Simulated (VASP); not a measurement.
# Ba8Hf5Zr3O24 (P1) in VASP: single point with PBEsol

Aim: the single point of Ba8Hf5Zr3O24 with PBEsol.

Everything below comes from runs of VASP 6.6.1. Logs are shortened: lines on timing, memory, paths and dates and some standing lists are left out, and cuts for length are marked.

### 1 The cell of the first run

The typed cell holds 40 atoms: a = 8.332 Å, b = 8.332 Å, c = 8.332 Å, α = 90.00°, β = 90.00°, γ = 90.00°.

### 2 Single point, PBEsol

Contents of INCAR:

```
SYSTEM = Ba8Hf5Zr3O24
PREC = Accurate
ENCUT = 520
EDIFF = 1E-6
ISMEAR = -1
SIGMA = 0.05
LREAL = Auto
LASPH = .TRUE.
NELM = 60
ALGO = Normal
ISIF = 2
LWAVE = .FALSE.
LCHARG = .TRUE.
GGA = PS
LELF = .TRUE.
LVHAR = .TRUE.
ISYM = 0
NBANDS = 181
```

Contents of KPOINTS:

```
Automatic mesh
0
Gamma
  1 1 1
  0.25 0.25 0.25
```

Contents of POSCAR:

```
Ba8Hf5Zr3O24
1.0
    8.3318074114      0.0000000000      0.0000000000
    0.0000000000      8.3318074114      0.0000000000
    0.0000000000      0.0000000000      8.3318074114
Ba Hf Zr O
8 5 3 24
Direct
    0.0001830000      0.9998130000      0.9998770000
    0.0004880000      0.0002350000      0.5000790000
    0.0002490000      0.4993770000      0.9996390000
    0.0001240000      0.4988760000      0.5001020000
    0.5007510000      0.9999280000      0.9997480000
    0.5004490000      0.9999940000      0.5002290000
    0.5004220000      0.4992270000      0.9998300000
    0.5005480000      0.4990360000      0.4998910000
    0.2503310000      0.2496330000      0.2499150000
    0.2503070000      0.2496320000      0.7499940000
    0.7503210000      0.2496130000      0.2498930000
    0.7502410000      0.2496130000      0.7499330000
    0.7503370000      0.7496380000      0.7499240000
    0.2502260000      0.7496340000      0.2499940000
    0.2503290000      0.7496240000      0.7499450000
    0.7502310000      0.7496410000      0.2499880000
    0.2483100000      0.2463020000      0.9999520000
    0.2516600000      0.2531750000      0.5000630000
    0.2531680000      0.7532570000      0.9998690000
    0.2470050000      0.7462100000      0.5000230000
    0.7516760000      0.2525850000      0.9999660000
    0.7482500000      0.2470250000      0.5001140000
    0.7471560000      0.7469270000      0.9991010000
    0.7530700000      0.7526460000      0.5008090000
    0.0001160000      0.2516170000      0.2519360000
    0.0000540000      0.2481600000      0.7481210000
    0.0001380000      0.7478950000      0.2465010000
    0.9993420000      0.7513640000      0.7530220000
    0.5001920000      0.2480110000      0.2484590000
    0.5002070000      0.2512640000      0.7515540000
    0.5002920000      0.7517320000      0.2526970000
    0.5010150000      0.7482500000      0.7469420000
    0.2483250000      0.0007100000      0.2534930000
    0.2514360000      0.0006530000      0.7464790000
    0.2519390000      0.4987030000      0.2468000000
    0.2487020000      0.4987270000      0.7534930000
    0.7517380000      0.0006880000      0.2471880000
    0.7485800000      0.9999130000      0.7529250000
    0.7484330000      0.4987680000      0.2529830000
    0.7515120000      0.4995140000      0.7474410000
```

Potentials or basis: VASP PAW PBE potentials, release 64 (Ba_sv, Hf_pv, Zr_sv, O).

The run is started by

```sh
$ cat potpaw_PBE.64/Ba_sv/POTCAR potpaw_PBE.64/Hf_pv/POTCAR potpaw_PBE.64/Zr_sv/POTCAR potpaw_PBE.64/O/POTCAR > POTCAR
$ mpirun -np 1 vasp_std > vasp.out
```

OUTCAR:

```text
SYSTEM = Ba8Hf5Zr3O24
   PREC = Accurate
   ENCUT = 520
   EDIFF = 1E-6
   ISMEAR = -1
   LREAL = Auto
   LASPH = .TRUE.
   NELM = 60
   ISIF = 2
   GGA = PS
   ISYM = 0

 ion  position               nearest neighbor table
   1  0.000  1.000  1.000-  17 2.91  28 2.92  37 2.92  27 2.94  38 2.94  19 2.94  26 2.95  21 2.95
                            33 2.96  25 2.97  34 2.97  23 2.98  11 3.61  12 3.61  10 3.61  13 3.61
   2  0.000  0.000  0.500-  33 2.91  24 2.92  26 2.92  34 2.93  22 2.94  25 2.94  20 2.95  37 2.96
                            28 2.96  18 2.97  38 2.97  27 2.98  10 3.60   9 3.60  12 3.61  11 3.61
   3  0.000  0.499  1.000-  36 2.91  21 2.92  27 2.92  28 2.94  35 2.94  25 2.95  23 2.95  40 2.95
                            17 2.95  26 2.96  39 2.98  19 2.99  10 3.61  12 3.61  13 3.61  11 3.61
   4  0.000  0.499  0.500-  20 2.91  25 2.92  40 2.92  18 2.93  26 2.94  39 2.94  24 2.95  36 2.96
                            27 2.96  22 2.97  35 2.98  28 2.98  12 3.60  11 3.60  10 3.60   9 3.61
   5  0.501  1.000  1.000-  19 2.91  38 2.91  29 2.93  37 2.94  17 2.94  23 2.94  30 2.94  31 2.95
                            34 2.96  21 2.97  32 2.97  33 2.98  12 3.60  11 3.60  13 3.61  10 3.61
   6  0.500  1.000  0.500-  22 2.92  34 2.92  31 2.92  32 2.94  33 2.94  29 2.94  24 2.95  38 2.95
                            18 2.96  30 2.96  37 2.97  20 2.99  12 3.60  10 3.61  11 3.61  13 3.61
   7  0.500  0.499  1.000-  23 2.91  35 2.92  30 2.92  21 2.93  36 2.93  29 2.94  39 2.95  19 2.95
                            32 2.96  40 2.97  17 2.98  31 2.98  12 3.60  10 3.61  11 3.61   9 3.61
   8  0.501  0.499  0.500-  18 2.91  39 2.92  32 2.92  40 2.94  30 2.94  22 2.94  31 2.95  20 2.95
                            35 2.96  29 2.96  36 2.98  24 2.98  12 3.60  11 3.60   9 3.61  10 3.61
   9  0.250  0.250  0.250-  33 2.07  35 2.08  29 2.08  17 2.08  18 2.08  25 2.08   2 3.60   8 3.61
                             4 3.61   7 3.61   1 3.61   6 3.61   3 3.61   5 3.61
  10  0.250  0.250  0.750-  34 2.07  36 2.08  30 2.08  18 2.08  17 2.08  26 2.09   2 3.60   4 3.60
                             3 3.61   6 3.61   7 3.61   8 3.61   1 3.61   5 3.61
  11  0.750  0.250  0.250-  37 2.07  39 2.08  25 2.08  21 2.08  29 2.08  22 2.08   8 3.60   4 3.60
                             5 3.60   7 3.61   1 3.61   2 3.61   6 3.61   3 3.61
[... 32 lines left out ...]
  39  0.748  0.499  0.253-  11 2.08  16 2.09   8 2.92   4 2.94   7 2.95   3 2.98
  40  0.752  0.500  0.747-  12 2.08  13 2.08   4 2.92   8 2.94   3 2.95   7 2.97

IMPORTANT INFORMATION: All symmetrisations will be switched off!
NOSYMM: (Re-)initialisation of all symmetry stuff for point group C_1.

----------------------------------------------------------------------------------------

                                     Primitive cell

  volume of cell :     578.3859

  direct lattice vectors                    reciprocal lattice vectors
     8.331807411  0.000000000  0.000000000     0.120021977  0.000000000  0.000000000
     0.000000000  8.331807411  0.000000000     0.000000000  0.120021977  0.000000000
     0.000000000  0.000000000  8.331807411     0.000000000  0.000000000  0.120021977

  length of vectors
     8.331807411  8.331807411  8.331807411     0.120021977  0.120021977  0.120021977

  position of ions in fractional coordinates (direct lattice)
     0.000183000  0.999813000  0.999877000
     0.000488000  0.000235000  0.500079000
     0.000249000  0.499377000  0.999639000
     0.000124000  0.498876000  0.500102000
     0.500751000  0.999928000  0.999748000
     0.500449000  0.999994000  0.500229000
[... 32 lines left out ...]
     0.748433000  0.498768000  0.252983000
     0.751512000  0.499514000  0.747441000

  ion indices of the primitive-cell ions
   primitive index   ion index
                 1           1
                 2           2
                 3           3
                 4           4
                 5           5
                 6           6
[... 32 lines left out ...]
                39          39
                40          40

----------------------------------------------------------------------------------------

 KPOINTS: Automatic mesh

Automatic generation of k-mesh.
 Grid dimensions read from file:
 generate k-points for:    1    1    1

 Generating k-lattice:

  Cartesian coordinates                     Fractional coordinates (reciprocal lattice)
     0.120021977  0.000000000  0.000000000     1.000000000  0.000000000  0.000000000
     0.000000000  0.120021977  0.000000000     0.000000000  1.000000000  0.000000000
     0.000000000  0.000000000  0.120021977     0.000000000  0.000000000  1.000000000

  Length of vectors
     0.120021977  0.120021977  0.120021977

  Shift w.r.t. Gamma in fractional coordinates (k-lattice)
     0.250000000  0.250000000  0.250000000

 Subroutine IBZKPT returns following result:
 ===========================================

 Found      4 irreducible k-points:

 Following reciprocal coordinates:
            Coordinates               Weight
  0.250000  0.250000  0.250000      2.000000
 -0.250000  0.250000  0.250000      2.000000
 -0.250000 -0.250000  0.250000      2.000000
  0.250000 -0.250000  0.250000      2.000000
   k-points           NKPTS =      4   k-points in BZ     NKDIM =      4   number of bands    NBANDS=    181
   number of dos      NEDOS =    301   number of ions     NIONS =     40
   total plane-waves  NPLWV = 262144
   dimension x,y,z NGX =    64 NGY =   64 NGZ =   64
   dimension x,y,z NGXF=   128 NGYF=  128 NGZF=  128
   ions per type =               8   5   3  24
   NGX,Y,Z   is equivalent  to a cutoff of  12.77, 12.77, 12.77 a.u.
   NGXF,Y,Z  is equivalent  to a cutoff of  25.54, 25.54, 25.54 a.u.
 SYSTEM =  Ba8Hf5Zr3O24
   PREC   = accura    normal or accurate (medium, high low for compatibility)
   ISTART =      0    job   : 0-new  1-cont  2-samecut
   ICHARG =      2    charge: 1-file 2-atom 10-const
   ISPIN  =      1    spin polarized calculation?
   LNONCOLLINEAR =      F non collinear calculations
   LSORBIT =      F    spin-orbit coupling
   LASPH  =      T    aspherical Exc in radial PAW
   ENCUT  =  520.0 eV  38.22 Ry    6.18 a.u.  15.49 15.49 15.49*2*pi/ulx,y,z
   NELM   =     60;   NELMIN=  2; NELMDL= -5     # of ELM steps
   EDIFF  = 0.1E-05   stopping-criterion for ELM
   LREAL  =      T    real-space projection
   EDIFFG = 0.1E-04   stopping-criterion for IOM
   NSW    =      0    number of steps for IOM
   IBRION =     -1    ionic relax: 0-MD 1-quasi-New 2-CG
   NFREE  =      0    steps in history (QN), initial steepest desc. (CG)
   ISIF   =      2    stress and relaxation
   ISYM   =      0    0-nonsym 1-usesym 2-fastsym
   POTIM  = 0.5000    time-step for ionic-motion
   TEBEG  =    0.0;   TEEND  =   0.0 temperature during run
   PSTRESS=    0.0 pullay stress
   NELECT =     310.0000    total number of electrons
   NUPDOWN=      -1.0000    fix difference up-down
   EMIN   =  10.00;   EMAX   =-10.00  energy-range for DOS
   EFERMI =   0.00;   METHOD = LEGACY
   ISMEAR =    -1;   SIGMA  =   0.05  broadening in eV -4-tet -1-fermi 0-gaus
   EFERMI_NEDOS =   21; number of points for ismear=-14 and -15
   IALGO  =     38    algorithm
   IMIX   =      4    mixing-type and parameters
     AMIX     =   0.40;   BMIX     =  1.00
     AMIX_MAG =   1.60;   BMIX_MAG =  1.00
  volume/ion in A,a.u.               =      14.46        97.58
  Fermi-wavevector in a.u.,A,eV,Ry     =   1.329810  2.512976 24.060460  1.768394
  Thomas-Fermi vector in A             =   2.458944
   LORBIT       =      0    0 simple, 1 ext, 2 COOP (PROOUT), +10 PAW based schemes
   GGA     = PS    functional components
   LHFCALC =     F    Hartree Fock is set to
   AEXX    =    0.0000 exact exchange contribution
   IVDW    =     0    specifies the selected vdW correction
   LEPSILON=     F    determine dielectric tensor
   LRPA    =     F    only Hartree local field effects (RPA)
 non-spin polarized calculation
  energy-cutoff  :      520.00
  volume of cell :      578.39
 maximum number of plane-waves:     15570
 NGX is ok and might be reduce to    64
   NGX = 31   NGY = 31   NGZ = 31

 number of electron     310.0000046 magnetization

 Free energy of the ion-electron system (eV)
  ---------------------------------------------------
  ext. energy  EPLUGINS =         0.00000000
  ---------------------------------------------------
  free energy    TOTEN  =      -358.52842413 eV

  energy without entropy =     -358.52842413  energy(sigma->0) =     -358.52842413

 E-fermi :   4.0503     XC(G=0): -11.1121

 val. band max:        2.6973813962   @ k =  -0.2500  -0.2500   0.2500
 cond. band min:       6.8375497673   @ k =  -0.2500   0.2500   0.2500
 fundamental gap:      4.1401683711
 Fermi energy:         4.0502903883

 k-point     1 :       0.2500    0.2500    0.2500
  band No.  band energies     occupation
      1     -43.9575      2.00000
      2     -43.9573      2.00000
      3     -43.9354      2.00000
      4     -25.9102      2.00000
      5     -25.9100      2.00000
      6     -25.9000      2.00000
[... 159 lines left out ...]
    166       8.3997      0.00000
    167       8.4421      0.00000

 k-point     2 :      -0.2500    0.2500    0.2500
  band No.  band energies     occupation
      1     -43.9575      2.00000
      2     -43.9573      2.00000
      3     -43.9354      2.00000
      4     -25.9103      2.00000
      5     -25.9099      2.00000
      6     -25.9000      2.00000
[... 159 lines left out ...]
    166       8.4052      0.00000
    167       8.4422      0.00000

 k-point     3 :      -0.2500   -0.2500    0.2500
  band No.  band energies     occupation
      1     -43.9575      2.00000
      2     -43.9573      2.00000
      3     -43.9354      2.00000
      4     -25.9104      2.00000
      5     -25.9099      2.00000
      6     -25.8999      2.00000
[... 159 lines left out ...]
    166       8.3931      0.00000
    167       8.4419      0.00000

 k-point     4 :       0.2500   -0.2500    0.2500
  band No.  band energies     occupation
      1     -43.9575      2.00000
      2     -43.9573      2.00000
      3     -43.9354      2.00000
      4     -25.9102      2.00000
      5     -25.9100      2.00000
      6     -25.9000      2.00000
[... 159 lines left out ...]
    166       8.3984      0.00000
    167       8.4382      0.00000
 [bands above 167 left out]

------------------------ aborting loop because EDIFF is reached ----------------------------------------

  FORCE on cell =-STRESS in cart. coord.  units (eV):
  Direction    XX          YY          ZZ          XY          YZ          ZX
  --------------------------------------------------------------------------------------
  -------------------------------------------------------------------------------------
  Total        0.7720069      0.8184224      0.7509763      0.0126721      0.0103255     -0.0134004
  in kB        2.1385238      2.2670985      2.0802674      0.0351028      0.0286025     -0.0371202
  external PRESSURE =       2.1619632 kB  Pullay stress =       0.0000000 kB

 VOLUME and BASIS-vectors are now :
 -----------------------------------------------------------------------------
  energy-cutoff  :      520.00
  volume of cell :      578.39
      direct lattice vectors                 reciprocal lattice vectors
     8.331807411  0.000000000  0.000000000     0.120021977  0.000000000  0.000000000
     0.000000000  8.331807411  0.000000000     0.000000000  0.120021977  0.000000000
     0.000000000  0.000000000  8.331807411     0.000000000  0.000000000  0.120021977

 POSITION                                       TOTAL-FORCE (eV/Angst)
 -----------------------------------------------------------------------------------
      0.00152      8.33025      8.33078         0.000442      0.011120     -0.006793
      0.00407      0.00196      4.16656        -0.010369      0.002290      0.006331
      0.00207      4.16071      8.32880        -0.008321     -0.014238      0.004083
      0.00103      4.15654      4.16675        -0.000155      0.002696     -0.001408
      4.17216      8.33121      8.32971        -0.006250      0.006454      0.002783
      4.16964      8.33176      4.16781         0.007078      0.009651     -0.003849
[... 32 lines left out ...]
      6.23580      4.15564      2.10781        -0.004276     -0.163884      0.000483
      6.26145      4.16185      6.22753         0.008091     -0.002259     -0.009221
 -----------------------------------------------------------------------------------
    total drift:                                0.019167     -0.004898      0.003978

  FREE ENERGIE OF THE ION-ELECTRON SYSTEM (eV)
  ---------------------------------------------------
  free  energy   TOTEN  =      -358.5284241251 eV

  energy  without entropy=     -358.5284241251  energy(sigma->0) =     -358.52842413
```

It took 29 min on 1 thread of Intel Xeon 8259CL, shared host; peak memory 0.75 GiB.

Results:

```yaml
Free_energy: -358.5284 eV
Pressure: 0.2 GPa
Largest_force: 0.165 eV/Å
Band_gap_on_the_k_mesh: 4.14 eV
```

Forces on the atoms (eV/Å):
```
Ba   0.000  0.011 -0.007
Ba  -0.010  0.002  0.006
Ba  -0.008 -0.014  0.004
Ba   0.000  0.003 -0.001
Ba  -0.006  0.006  0.003
Ba   0.007  0.010 -0.004
Ba   0.006 -0.006 -0.006
Ba  -0.003 -0.004  0.009
Hf  -0.011  0.004  0.009
Hf  -0.012  0.004 -0.003
Hf  -0.010  0.009  0.011
Hf  -0.003  0.008  0.006
Hf  -0.011  0.003  0.003
Zr   0.002  0.001 -0.005
Zr  -0.005  0.001 -0.001
Zr   0.005  0.000 -0.002
O    0.005  0.006  0.001
O    0.006 -0.007 -0.004
O    0.001 -0.003  0.000
O    0.003  0.003  0.001
O    0.006 -0.003 -0.006
O    0.007 -0.003 -0.004
O    0.001  0.001 -0.158
O    0.003 -0.003  0.159
O    0.003 -0.005 -0.004
O    0.001  0.003  0.002
O   -0.004  0.004  0.007
O   -0.158 -0.006  0.001
O    0.004 -0.001 -0.009
O    0.004 -0.006  0.007
O   -0.004 -0.006  0.011
O    0.164  0.002 -0.003
O   -0.001  0.159  0.001
O    0.011  0.160  0.001
O    0.002 -0.161 -0.011
O   -0.005 -0.164  0.001
O    0.010  0.160 -0.005
O   -0.001 -0.001 -0.001
O   -0.004 -0.164  0.000
O    0.008 -0.002 -0.009
```

Levels at points of the mesh, in eV from the valence-band top:
```
           k point  band 152  band 153  band 154  band 155  band 156  band 157  band 158  band 159
(0.25, 0.25, 0.25)     -0.07     -0.07     -0.07      0.00      4.14      4.17      4.22      4.55
```

Caveat: the PAW data sets were made with another functional, which shifts forces and pressure a little; spin-orbit coupling is left out, which moves the levels of the heavy elements; a shifted mesh leaves out Γ, where band edges can lie. A k mesh can miss the band edges.
